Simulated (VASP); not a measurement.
VASP runs on AgI (zinc blende) share one base input (PBE GGA, plane waves, VASP's PBE PAW potentials (set 64)) and change the settings named in each case.

### POSCAR
```
AgI
1.0
  0.0000000000   3.2500000000   3.2500000000
  3.2500000000   0.0000000000   3.2500000000
  3.2500000000   3.2500000000   0.0000000000
Ag I
1 1
Cart
  0.0000000000   0.0000000000   0.0000000000
  1.6250000000   1.6250000000   1.6250000000
```

### INCAR
```
ALGO = Normal
EDIFF = 1E-6
ENCUT = 400
GGA = PE
ISIF = 2
ISMEAR = 0
LASPH = T
LCHARG = F
LMAXMIX = 4
LREAL = F
LWAVE = F
NELM = 100
PREC = Accurate
SIGMA = 0.05
SYSTEM = AgI
```

**KPOINTS**
```
Regular mesh
0
gamma
 6 6 6
0 0 0
```

POTCAR, in this order: Ag I (PBE.64 set). Program: vasp_std.

| change | E(σ→0) (eV/atom) | pressure (GPa) | −TS (eV) |
|---|---|---|---|
| base run | -2.3850 | 1.62 | 0.0000 |
| ISMEAR = -1, SIGMA = 0.1 | -2.3849 | 1.62 | 0.0000 |
| ISMEAR = 2 | -2.3850 | 1.62 | 0.0000 |
| ISMEAR = 1, SIGMA = 0.3 | -2.3848 | 1.61 | 0.0045 |
| SIGMA = 0.02 | -2.3850 | 1.62 | 0.0000 |
| ISMEAR = -1 | -2.3850 | 1.62 | 0.0000 |
| ISMEAR = -5, SIGMA removed | -2.3850 | 1.62 | 0.0000 |
| ISMEAR = -4, SIGMA removed | -2.3850 | 1.62 | 0.0000 |

The compound is AgI in the zinc blende structure, whereas wurtzite is the usual form. The cell was not relaxed at this level.
